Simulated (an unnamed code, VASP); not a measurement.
**Cross-check of InP between VASP and the unnamed code**

Wanted: the spread between two codes on one cell, functional and k mesh. The cell is taken from a series of runs on this material, whose earlier steps may have relaxed, scaled, displaced or heated it; both programs get it as it stands.

Main program and level: unnamed code; plane waves, with VASP 6.6.1 beside it; HSE06.

## Step 1: The structure

The cell holds 2 atoms: 1 In and 1 P. Cell: a = 4.172 Å, b = 4.172 Å, c = 24.200 Å, α = 90.0°, β = 90.0°, γ = 120.0°. Vacuum lies along c.

As a file:

```xyz
2
Lattice="4.1723 0.0000 0.0000 -2.0861 3.6133 0.0000 0.0000 0.0000 24.2000" Properties=species:S:1:pos:R:3
In    0.0000    2.4089   11.8605
P     2.0861    1.2044   12.3395
```

## Step 2: VASP: single point, HSE06

With cell and atoms fixed, the geometry can't cause a difference; cores, projectors, grids and the points listed under the comparison can.

Lines of VASP's logs that name or quote its potential files are left out.

The run reads the wave functions of an earlier VASP run, which isn't shown here.

INCAR

```
SYSTEM = InP
PREC = Accurate
ENCUT = 400
EDIFF = 1E-06
NELM = 100
ISMEAR = 0
SIGMA = 0.01
LREAL = .FALSE.
ALGO = Normal
LHFCALC = .TRUE.
AEXX = 0.25
GGA = PE
HFSCREEN = 0.208
LASPH = .TRUE.
NBANDS = 15
PRECFOCK = Fast
LORBIT = 11
LWAVE = .FALSE.
LCHARG = .FALSE.
NCORE = 4
ISIF = 2
LDIPOL = .TRUE.
IDIPOL = 3
DIPOL = 0.5 0.5 0.5
LVHAR = .TRUE.
```

POSCAR

```
InP
1.0
    4.1722798442      0.0000000000      0.0000000000
   -2.0861399221      3.6133003367      0.0000000000
    0.0000000000      0.0000000000     24.2000000000
In P
1 1
Direct
    0.3333333333      0.6666666667      0.4901038385
    0.6666666667      0.3333333333      0.5098961615
```

KPOINTS

```
Automatic mesh
0
Gamma
3 3 1
0 0 0
```

Potentials, in the order of the species: In_d and P (PBE family, release 64).

Launch:

```sh
$ mpirun -np 4 vasp_std
```

Numbers of over 12 decimals in the logs are rounded to 6 here.

What it wrote:

```text
[banner, memory and clock lines left out]
running    4 mpi-ranks, on    1 nodes
 distrk:  each k-point on    4 cores,    1 groups
 distr:  one band on    4 cores,    1 groups

 POSCAR found type information on POSCAR InP
 POSCAR found :  2 types and       2 ions
 LDA part: xc-table for (Slater+PW92), standard interpolation
 found WAVECAR, reading the header
 POSCAR, INCAR and KPOINTS ok, starting setup
 FFT: planning ... GRIDC
 FFT: planning ... GRID_SOFT
 FFT: planning ... GRID
 reading WAVECAR
 the WAVECAR file was read successfully
 initial charge from wavefunction
 entering main loop
       N       E                     dE             d eps       ncg     rms          rms(c)
DAV:   1    -0.881510964341E+01   -0.88151E+01   -0.46762E-01   128   0.821E+00    0.407E+00
DAV:   2    -0.882142454765E+01   -0.63149E-02   -0.37474E-02   111   0.139E+00    0.308E+00
DAV:   3    -0.882053654277E+01    0.88800E-03   -0.33768E-03   157   0.648E-01    0.241E+00
DAV:   4    -0.882021327464E+01    0.32327E-03   -0.52570E-04   126   0.220E-01    0.149E+00
DAV:   5    -0.882014559387E+01    0.67681E-04   -0.15411E-04   118   0.105E-01    0.917E-01
DAV:   6    -0.882012564179E+01    0.19952E-04   -0.25876E-05   134   0.504E-02    0.564E-01
DAV:   7    -0.882011883021E+01    0.68116E-05   -0.64022E-06   111   0.252E-02    0.339E-01
DAV:   8    -0.882011762831E+01    0.12019E-05   -0.22788E-06   118   0.129E-02    0.205E-01
DAV:   9    -0.882011790925E+01   -0.28094E-06   -0.72622E-07   101   0.746E-03
   1 F= -.88201179E+01 E0= -.88201179E+01  d E =-.121538E-16
```

OUTCAR, selected parts (step 2):

```text
ion  position               nearest neighbor table
   1  0.333  0.667  0.490-   2 2.46   2 2.46   2 2.46
   2  0.667  0.333  0.510-   1 2.46   1 2.46   1 2.46

  LATTYP: Found a hexagonal cell.
 ALAT       =     4.1722798442
 C/A-ratio  =     5.8001862060

 Subroutine GETGRP returns: Found  6 space group operations
 (whereof  6 operations were pure point group operations)

The static configuration has the point symmetry C_3v.

 Found      3 irreducible k-points:

   k-points           NKPTS =      3   k-points in BZ     NKDIM =      9   number of bands    NBANDS=     15

   dimension x,y,z NGX =    28 NGY =   28 NGZ =  160
   dimension x,y,z NGXF=    56 NGYF=   56 NGZF=  320

   ENCUT  =  400.0 eV  29.40 Ry    5.42 a.u.   6.80  6.80 39.46*2*pi/ulx,y,z

   NELECT =      18.0000    total number of electrons

 k-points in reciprocal lattice and weights: Automatic mesh
   0.00000000  0.00000000  0.00000000       0.111
   0.33333333  0.00000000  0.00000000       0.667
   0.33333333  0.33333333  0.00000000       0.222

  exchange ACFDT corr.  =         0.00000000  see jH, gK, PRB 81, 115126

 dipolmoment           0.000000      0.000000      0.090156 electrons x Angstroem

 average (electrostatic) potential at core
       1 -98.2635       2 -87.5600

 E-fermi :  -4.1076

 k-point     1 :       0.0000    0.0000    0.0000
  band No.  band energies     occupation
    ...
      5     -19.7586      2.00000
      6     -15.4093      2.00000
      7      -6.3373      2.00000
      8      -4.3655      2.00000
      9      -4.3655      2.00000
     10      -2.0591      0.00000
     11      -0.0614      0.00000
     12       0.8834      0.00000
     13       1.4752      0.00000
     14       1.7768      0.00000
    ...

 k-point     2 :       0.3333    0.0000    0.0000
  band No.  band energies     occupation
    ...
      5     -19.7222      2.00000
      6     -14.4473      2.00000
      7      -8.7126      2.00000
      8      -5.5294      2.00000
      9      -5.0867      2.00000
     10      -0.9290      0.00000
     11      -0.1653      0.00000
     12       1.6454      0.00000
     13       2.2305      0.00000
     14       2.6771      0.00000
    ...

 k-point     3 :       0.3333    0.3333    0.0000
  band No.  band energies     occupation
    ...
      5     -19.7189      2.00000
      6     -13.6499      2.00000
      7      -9.7746      2.00000
      8      -7.3341      2.00000
      9      -4.1644      2.00000
     10      -1.2763      0.00000
     11       1.9498      0.00000
     12       2.4735      0.00000
     13       3.3455      0.00000
     14       3.9369      0.00000
    ...

  Total        0.2659652      0.2659652     -0.0461791      0.0000000      0.0000000     -0.0000000
  in kB        1.1679994      1.1679994     -0.2027977      0.0000000      0.0000000     -0.0000000
  external PRESSURE =       0.7110670 kB  Pullay stress =       0.0000000 kB

  energy-cutoff  :      400.00
  volume of cell :      364.83
      direct lattice vectors                 reciprocal lattice vectors
     4.172279844  0.000000000  0.000000000     0.239677116  0.138377647  0.000000000
    -2.086139922  3.613300337  0.000000000     0.000000000  0.276755295  0.000000000
     0.000000000  0.000000000 24.200000000     0.000000000  0.000000000  0.041322314

 POSITION                                       TOTAL-FORCE (eV/Angst)
 -----------------------------------------------------------------------------------
     -0.00000      2.40887     11.86051        -0.000000      0.000000      0.053985
      2.08614      1.20443     12.33949         0.000000     -0.000000     -0.053985
 -----------------------------------------------------------------------------------
    total drift:                                0.000092     -0.000055      0.000535

  FREE ENERGIE OF THE ION-ELECTRON SYSTEM (eV)
  ---------------------------------------------------
  free  energy   TOTEN  =        -8.8201179092 eV

  energy  without entropy=       -8.8201179092  energy(sigma->0) =       -8.82011791

 vacuum level on the upper side and lower side of the slab         1.912         0.829

 total charge
# of ion       s       p       d       tot
------------------------------------------
    1        0.872   0.747   9.905  11.524
    2        1.021   1.509   0.000   2.530
--------------------------------------------------
tot          1.893   2.256   9.905  14.054
```

The k-mesh is coarse for exact exchange; levels may shift by about 0.1 eV on a finer one.

## Step 3: unnamed code: single point, HSE06

The unnamed code runs on its PAW soft_1 files.

The same cell, functional and mesh now go to the unnamed code, which takes its cutoff from its data sets.

input.yaml

```yaml
crystal:
  lattice:
    - [4.1722798442, 0.0, 0.0]
    - [-2.0861399221, 3.6133003367, 0.0]
    - [0.0, 0.0, 24.2]
  atoms:
    - { symbol: In, position: [0.3333333333, 0.6666666667, 0.4901038385] }
    - { symbol: P, position: [0.6666666667, 0.3333333333, 0.5098961615] }
  periodic: [true, true, false]
kpoints:
  mp_grid: { grid: [3, 3, 1] }
  band_path:
    path: [[0.0, 0.0, 0.0], [0.5, 0.0, 0.0], [0.3333333333, 0.3333333333, 0.0]]
    npoints: 1
hamiltonian:
  xc: hse06
  pseudopotentials: { kind: paw, paw: { folder: soft_1 } }
scf:
  occupations: { method: fixed }
  n_extra_bands: 4
  convergence: { dr2_threshold: 1.0e-10 }
output:
  eigenvalues: true
```

Launch:

```sh
$ dft run input.yaml --threads 8 --pin off --max-ram 17510MiB --backend cpu --events-out ev --progress --plain --runs-dir out
```

What it wrote:

```text
scf.n_extra_bands = 4 over 9 filled bands (N_el = 18.0): the run solves 13 bands
Engine: dft, aarch64-unknown-linux-gnu
Pseudopotentials: kind: paw
Pseudopotential: In, paw, valence charge 13, recommended cutoff 420 eV (normal), soft_1/In.paw
Pseudopotential: P, paw, valence charge 5, recommended cutoff 420 eV (normal), soft_1/P.paw
Functional definition: HSE06
  parameter a = 0.25
  parameter omega = 0.11/bohr
  exchange = pbe_x - a*pbe_x_sr(omega) + a*exact_x_sr(omega)
  correlation = pbe_c
davidson cushion auto → on  (no smearing: the cushion is to keep the highest requested band from converging to the state above it; pin scf.eigensolver.cushion to override)
Crystal: 2 atoms, lattice volume = 364.832 Å³
Basis set: ecut = 420 eV, 7035 PW (Γ)
Bands: 13, of which v1, the nominal top of the filled ones, is band 9 counted from 1 (8 counted from 0)
Symmetry: 6 space group operations
Space group: P3m1 (ITA 156), of the structure as read, at distance tolerance 7.1e-5 Å
k-points: 3 of 9 (time reversal used)
Non-local potential: In, projectors of the file, l = 0: 2, l = 1: 2, l = 2: 2, l = 3: 1
Non-local potential: P, projectors of the file, l = 0: 2, l = 1: 2, l = 2: 1
PAW form: soft (Blöchl's): semilocal exchange-correlation on the pseudo side does not see the compensation charge
PAW frozen core: In, regenerated for the run's functional, and the local potential with it (the file was generated under x = pbe(κ = 0.804, μ = 0.219515), c = pbe(β = 0.066725))
PAW frozen core: P, regenerated for the run's functional, and the local potential with it (the file was generated under x = pbe(κ = 0.804, μ = 0.219515), c = pbe(β = 0.066725))
PAW one-centre angular grid: In, 590 points (default); XC on 64 Gauss nodes
PAW one-centre angular grid: P, 110 points (default); XC on 64 Gauss nodes
Initial density: superposition of atomic densities (neutral atoms: chi_scale 0, normalization atom)
Initial wavefunctions: pseudopotential atomic-orbital guess
Functional: x = pbe(κ = 0.804, μ = 0.219515), c = pbe(β = 0.066725), warm-up for x = pbe(κ = 0.804, μ = 0.219515) + 0.25 (exact − pbe) at short range (hse, ω = 0.207870 Å⁻¹), c = pbe(β = 0.066725); HSE06 as pw.x's `hse` composes it (authors' and Libxc's form: `xc: wpbeh`)
iter 1 solved again at ethr=1.46e-2 eV; its pass at ethr=1.00e-1 eV (dr2=2.64e0 eV) is discarded
SCF iter   1: F=—  HF=-6353.668557 eV  |F-HF|=—  |Δ(HF+E_count)|=         —  Δρ=1.72e-2  dr2=2.66e0  ethr=1.46e-2  ⟨swp⟩=4.3  Hψ=238  notcnv=0
preconditioner: auto → none  [insulator: Δε(μ)=1.682 eV  Ē_g=13.850 eV  n_scr=12 (ndim 8)  ℏωp=8.2 eV  f_vac=0.767]
SCF iter   2: F=—  HF=-6353.291836 eV  |F-HF|=—  |Δ(HF+E_count)|=   3.77e-1  Δρ=1.10e-2  dr2=1.87e0  ethr=1.46e-2  ⟨swp⟩=5.3  Hψ=124  notcnv=0  defer=3
SCF iter   3: F=—  HF=-6352.989956 eV  |F-HF|=—  |Δ(HF+E_count)|=   3.02e-1  Δρ=4.81e-3  dr2=2.23e-1  ethr=1.04e-2  ⟨swp⟩=3.7  Hψ=105  notcnv=0  defer=2
iter 4 solved again at ethr=1.15e-4 eV; its pass at ethr=1.24e-3 eV (dr2=2.07e-2 eV) is discarded
SCF iter   4: F=—  HF=-6352.956386 eV  |F-HF|=—  |Δ(HF+E_count)|=   3.36e-2  Δρ=2.41e-3  dr2=2.08e-2  ethr=1.15e-4  ⟨swp⟩=3.3  Hψ=202  notcnv=0  defer=3
SCF iter   5: F=—  HF=-6352.955966 eV  |F-HF|=—  |Δ(HF+E_count)|=   4.20e-4  Δρ=4.19e-4  dr2=1.58e-3  ethr=1.15e-4  ⟨swp⟩=4.0  Hψ=109  notcnv=0  defer=2
SCF iter   6: F=—  HF=-6352.955897 eV  |F-HF|=—  |Δ(HF+E_count)|=   6.89e-5  Δρ=1.37e-4  dr2=1.82e-4  ethr=8.76e-6  ⟨swp⟩=4.7  Hψ=115  notcnv=0  defer=1
SCF iter   7: F=-6352.955857 eV  HF=-6352.955926 eV  |F-HF|=6.91e-5  |Δ(HF+E_count)|=   2.85e-5  Δρ=1.15e-4  dr2=6.99e-5  ethr=1.01e-6  ⟨swp⟩=8.7  Hψ=159  notcnv=0
SCF 1 stopped early in 7 iterations: F = -6352.955857 eV  dr2 = 6.99e-5
  greatest PAW one-centre occupation: 0.982 electrons in one spin orbital (limit 2), on the In atom at site 0 (counted from 0), in its partial waves of l = 2
Initial density: handed on by an earlier stage of this run
Initial wavefunctions: those handed on with the density
Functional: x = pbe(κ = 0.804, μ = 0.219515) + 0.25 (exact − pbe) at short range (hse, ω = 0.207870 Å⁻¹), c = pbe(β = 0.066725); HSE06 as pw.x's `hse` composes it (authors' and Libxc's form: `xc: wpbeh`)
Exchange kernel: α = 0.2500, screened, ω = 0.2079 Å⁻¹, Wigner–Seitz truncation, v(0) = 998.9670 eV·Å³, q-mesh 3×3×1, nearest image of the exchange supercell L = 12.52 Å, pair-density grid 20×20×108, without the augmentation charges, whose exchange is taken in its separable form by FFT convolution over the k-point mesh (sized by the pseudopotential files, 25×25×162 at the most)
Frozen-core exchange: fock
SCF iter   1: F=—  HF=-6357.396417 eV  |F-HF|=—  |Δ(HF+E_count)|=         —  Δρ=1.96e-3  dr2=1.71e-2  ethr=3.88e-6  ⟨swp⟩=12.3  Hψ=255  notcnv=1
preconditioner: auto → none  [insulator: Δε(μ)=2.050 eV  Ē_g=15.747 eV  n_scr=12 (ndim 8)  ℏωp=8.2 eV  f_vac=0.787]
[...]
SCF iter   5: F=—  HF=-6357.397631 eV  |F-HF|=—  |Δ(HF+E_count)|=   1.04e-4  Δρ=4.28e-5  dr2=1.20e-5  ethr=1.01e-7  ⟨swp⟩=5.3  Hψ=146  notcnv=0  defer=2
SCF iter   6: F=-6357.397627 eV  HF=-6357.397628 eV  |F-HF|=6.49e-7  |Δ(HF+E_count)|=   2.65e-6  Δρ=1.01e-5  dr2=1.53e-6  ethr=6.26e-8  ⟨swp⟩=3.0  Hψ=94  notcnv=0  defer=1
SCF 2 stopped early in 6 iterations: F = -6357.397627 eV  dr2 = 1.53e-6
  greatest PAW one-centre occupation: 0.984 electrons in one spin orbital (limit 2), on the In atom at site 0 (counted from 0), in its partial waves of l = 2
hybrid outer 1: dexx = +6.788e-3 eV, tail = 9.76e-6 eV
Exchange kernel: α = 0.2500, screened, ω = 0.2079 Å⁻¹, Wigner–Seitz truncation, v(0) = 998.9670 eV·Å³, q-mesh 3×3×1, nearest image of the exchange supercell L = 12.52 Å, pair-density grid 20×20×108, without the augmentation charges, whose exchange is taken in its separable form by FFT convolution over the k-point mesh (sized by the pseudopotential files, 25×25×162 at the most)
Frozen-core exchange: fock
SCF iter   1: F=—  HF=-6357.397479 eV  |F-HF|=—  |Δ(HF+E_count)|=         —  Δρ=1.47e-5  dr2=6.30e-7  ethr=2.71e-7  ⟨swp⟩=4.7  Hψ=102  notcnv=0
preconditioner: auto → none  [insulator: Δε(μ)=2.084 eV  Ē_g=15.679 eV  n_scr=12 (ndim 8)  ℏωp=8.2 eV  f_vac=0.788]
SCF iter   2: F=—  HF=-6357.397479 eV  |F-HF|=—  |Δ(HF+E_count)|=   9.49e-8  Δρ=4.90e-6  dr2=9.77e-8  ethr=2.92e-9  ⟨swp⟩=5.0  Hψ=154  notcnv=0
SCF iter   3: F=—  HF=-6357.397479 eV  |F-HF|=—  |Δ(HF+E_count)|=   2.23e-7  Δρ=3.16e-6  dr2=7.85e-8  ethr=3.73e-10  ⟨swp⟩=5.0  Hψ=142  notcnv=0  defer=2
iter 4 solved again at ethr=1.26e-11 eV; its pass at ethr=3.73e-10 eV (dr2=2.27e-9 eV) is discarded
SCF iter   4: F=—  HF=-6357.397479 eV  |F-HF|=—  |Δ(HF+E_count)|=   1.87e-8  Δρ=7.21e-7  dr2=2.90e-9  ethr=1.26e-11  ⟨swp⟩=4.7  Hψ=237  notcnv=0  defer=1
SCF iter   5: F=—  HF=-6357.397479 eV  |F-HF|=—  |Δ(HF+E_count)|=   6.52e-9  Δρ=5.34e-7  dr2=1.22e-9  ethr=1.18e-11  ⟨swp⟩=5.7  Hψ=138  notcnv=0  defer=2
SCF iter   6: F=—  HF=-6357.397479 eV  |F-HF|=—  |Δ(HF+E_count)|=  4.59e-10  Δρ=2.23e-7  dr2=2.63e-10  ethr=6.52e-12  ⟨swp⟩=3.0  Hψ=94  notcnv=0  defer=1
SCF iter   7: F=-6357.397479 eV  HF=-6357.397479 eV  |F-HF|=4.09e-11  |Δ(HF+E_count)|=  8.19e-12  Δρ=9.48e-8  dr2=8.06e-11  ethr=1.18e-12  ⟨swp⟩=4.3  Hψ=136  notcnv=0  defer=1
SCF 3 converged in 7 iterations: F = -6357.397479 eV  dr2 = 8.06e-11
hybrid outer 2: dexx = +2.662e-7 eV, tail = 2.68e-9 eV, Δε = 1.39e-3 eV (about 2.90e-5 eV left of the loop's levels)
NSCF: frozen V_eff on 3 k-points
hybrid SCF converged: 2 outer / 13 inner (+7 warm-up), last move |dexx| = 2.66e-7 eV, tail = 2.68e-9 eV
Stability not checked: this state was not tested for a lower state beside it, because the functional holds exact exchange (a hybrid, or Hartree-Fock), whose exchange loop this test does not read (fock_operator; see scf.lower_state_search)
Free energy (F): -6357.397479 eV
Frozen-core exchange: fock
Harris-Foulkes:  -6357.397479 eV  (|F-HF|=4.09e-11)
Internal energy: -6357.397479 eV  (E = F + TS)
E sigma→0 (E₀):  -6357.397479 eV
Fermi energy:    -5.514474 eV
--- Per-component energies (eV) ---
  E_band       = -290.630806
  E_kinetic    = 286.353881
  E_local      = -11741.904666  (includes V_loc(G=0)·N_el)
  E_nonlocal   = 357.803914
  E_hartree    = 5635.447301
  E_xc         = -172.042965
  E_vxc        = -119.552504  (∫ρ·V_xc dr)
  E_exx        = -40.217271  (= α·E_x^exact, valence–valence)
  E_paw        = -4775.235588  (= ΣΔE_a)
  E_vpaw       = -263.791838  (= ΣTr[D̂ρ^β])
  E_aug_tail   = 0.000161  (compensation charges beyond the density's cutoff)
  E_ewald      = 4091.962180
  E_core_change = 0.435575  (= ΣΔE_core)
  E_smearing   = -0.000000  (= −TS)
  E_closure    = 0.000000  (closes the sum)
  Σ components = -6357.397479   (vs F -6357.397479, Δ=9.09e-13)
--- Band table (eV) ---
  k-point 0: bands = [... 5 lower, -16.7664, -7.6908, -5.7258, -5.7258, -3.4301, -1.3925, -0.1700, 0.2897]
  k-point 1: bands = [... 5 lower, -15.8053, -10.0740, -6.8915, -6.4397, -2.2918, -1.5259, 0.3494, 1.1013]
  k-point 2: bands = [... 5 lower, -15.0090, -11.1366, -8.6970, -5.5145, -2.6345, 0.5883, 1.1040, 1.9916]
  the weakly bound empty levels are not read free of the cell's end (exact_exchange)
```

Wall time 9.1 s (8 threads of Arm Neoverse V1, shared host); peak memory 0.86 GiB.

In the SCF lines HF is the Harris–Foulkes energy and dr2 the Hartree energy of the density residual, in eV; the loop may stop once dr2 is under the threshold and the program's other checks hold. Hψ counts applications of the Hamiltonian.

## Step 4: Side by side

Known differences besides the potentials themselves: exact exchange at q = 0 is treated differently, which shows on coarse meshes; VASP keeps PBE cores, the unnamed code makes them for the functional; fixed occupations in the unnamed code, narrow Gaussian smearing in VASP; the unnamed code cuts the interaction across the vacuum, VASP repeats the sheet with a dipole correction (LDIPOL); the cutoff is 420 eV in the unnamed code and 400 eV in VASP; VASP takes a coarser grid for exact exchange (PRECFOCK = Fast). Total energies have different zeros and are not compared.

Compared:

| quantity | unnamed code | VASP | difference |
| --- | --- | --- | --- |
| gap on the k mesh (eV) | 2.084 | 2.105 | -0.021 |

A gap on the mesh is an upper bound, since the band edges may lie between its points. Where the cell holds vacuum, a pressure given here is an average over it and none of the material.

## Step 5: What came out

```yaml
difference_in_gap_on_the_k_mesh_single_point_hse06: -0.021 eV
```

The difference in gap on the k mesh is -0.021 eV (single point, HSE06), within the 0.08 eV picked in this series as the mark of a large difference. How closely two codes agree says nothing of how well the functional describes the real material.

[Lines on the potential files, build, host, timing and source positions are cut from VASP's logs without a mark.]

[Logs are printed without paths, hosts, clocks, repeated set-up lines and the standing remarks that a program may print on its own settings, such as how far it seeks lower states.]

[Hosts, paths, dates, database ids (printed as entryN), source tags and the programs' standing remarks are cut or masked in the printed files.]

[VASP runs that did not converge can be left out without a line of their own.]
